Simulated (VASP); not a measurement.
Consider the following.

```
PbO
1.0
    4.05666     0.00000     0.00000
    0.00000     4.05666     0.00000
    0.00000     0.00000     5.45208
Pb O
2 2
Cartesian
  2.02833   0.00000   4.26065
  4.00666   2.02833   1.19143
  2.02833   2.02833   5.45208
  4.05666   0.00000   5.45208
```

Method: PBE GGA, VASP's PBE PAW potentials (set 64) (plane waves; VASP 6.6.1). Settings: 600 eV cut-off, 6×6×4 Γ-centred mesh, Gaussian smearing of 0.050 eV, potentials Pb_d O.

Without a dispersion term in the relaxation, distances and binding between the weakly bound layers, chains or molecules are unreliable, and so is what depends on them.

Task: Give the force on each atom (eV/Å).

Result: 
| atom | Fx | Fy | Fz |
|---|---|---|---|
| Pb1 | -0.050 | 0.000 | 0.012 |
| Pb2 | 0.202 | 0.000 | 0.004 |
| O3 | -0.125 | 0.000 | -0.018 |
| O4 | -0.027 | 0.000 | 0.003 |

Task: Give the stress tensor in GPa (positive for a compressed cell).

Result: 
```
0.13  0.00  0.51
0.00  0.04  0.00
0.51  0.00  0.11
```
The pressure is its mean diagonal, 0.10 GPa.

The compound is PbO in the litharge structure. This cell was strained or had an atom moved on purpose.
